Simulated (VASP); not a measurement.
Band gaps of CsPbCl3 (cubic perovskite) from VASP (PAW), without and with spin-orbit coupling. Semilocal levels are at their own relaxed cell, hybrids and mBJ at PBE's; 0.00 means no gap at that level.  Unless said otherwise, spin-orbit coupling is left out, though it shifts the bands of the heavy elements here.

The cell of the LDA run:

```yaml
crystal:
  lattice:
    - [5.52674, 0.00000, 0.00000]
    - [0.00000, 5.52674, 0.00000]
    - [0.00000, 0.00000, 5.52674]
  atoms:
    - { symbol: Cs, position: [0.00000, 0.00000, 0.00000] }
    - { symbol: Pb, position: [0.50000, 0.50000, 0.50000] }
    - { symbol: Cl, position: [0.50000, 0.00000, 0.50000] }
    - { symbol: Cl, position: [0.00000, 0.50000, 0.50000] }
    - { symbol: Cl, position: [0.50000, 0.50000, 0.00000] }
```

```json
[
 {"level": "LDA", "gap without SOC (eV)": "1.52", "gap with SOC (eV)": "…", "shift (eV)": "…"},
 {"level": "PBEsol", "gap without SOC (eV)": "1.85", "gap with SOC (eV)": "…", "shift (eV)": "…"}
]
```

Q: Fill in the missing entries.

A: 
- PBEsol, gap with SOC (eV): 0.77
- PBEsol, shift (eV): -1.08
- LDA, gap with SOC (eV): 0.45
- LDA, shift (eV): -1.07

Only levels that ran to the end are used. Left out are those held back, those with too coarse a band path, GW runs whose mesh misses a band edge, hybrids' fits of cells that aren't cubic and levels without matching references; a question may draw on a part of the rest.

The compound is CsPbCl3 in the cubic perovskite structure, the ideal cubic form; the compound distorts at low or room temperature.
